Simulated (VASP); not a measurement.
Consider the following.

```
CELL_PARAMETERS angstrom
      1.53510    -2.65887     0.00000
      1.53510     2.65887     0.00000
      0.00000     0.00000     3.32520
ATOMIC_POSITIONS crystal
  Al 0.02968 0.04849 0.00000
  B  0.33333 0.66667 0.50000
  B  0.66667 0.33333 0.50000
```

Method: PBE GGA, VASP's PBE PAW potentials (set 64) (plane waves; VASP). Run with 520 eV cut-off, 9×9×7 Γ-centred mesh, first-order Methfessel-Paxton smearing of 0.10 eV, potentials Al B.

### Question
The ions are relaxed. Which structure does the run end with?

### Answer

```
CELL_PARAMETERS angstrom
      1.53510    -2.65887     0.00000
      1.53510     2.65887     0.00000
      0.00000     0.00000     3.32520
ATOMIC_POSITIONS crystal
  Al 0.00985 0.01608 0.00000
  B  0.34323 0.68287 0.50000
  B  0.67661 0.34953 0.50000
```
Space group P6/mmm (191), at a tolerance of 0.03 Å.

### Question
How much energy does the relaxation gain?

### Answer
The energy (σ→0) changes by -7.5 meV/atom, in 6 ionic steps.

The compound is AlB2 in the AlB2 type structure. In the starting cell atoms are displaced from their ideal sites. This run relaxes the ions in a fixed cell. Symmetry was kept, so distortions that lower it aren't found. The electron count is odd and the run is not spin-polarised, which forces a metal.
